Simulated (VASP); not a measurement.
Level of theory: LDA (Ceperley-Alder, Perdew-Zunger), VASP's LDA PAW potentials (set 64) (plane waves; VASP).

Gaps are without spin-orbit coupling.

### Question
Order these relaxed crystals by band gap, smallest first: CaO, Fm-3m (225); BaSrO2, R-3m (166); Ba2NF, R-3m (166); Na2Te, Fm-3m (225).

### Answer
Ba2NF, R-3m (166) (0.74 eV), Na2Te, Fm-3m (225) (2.07 eV), BaSrO2, R-3m (166) (2.30 eV), CaO, Fm-3m (225) (3.43 eV)
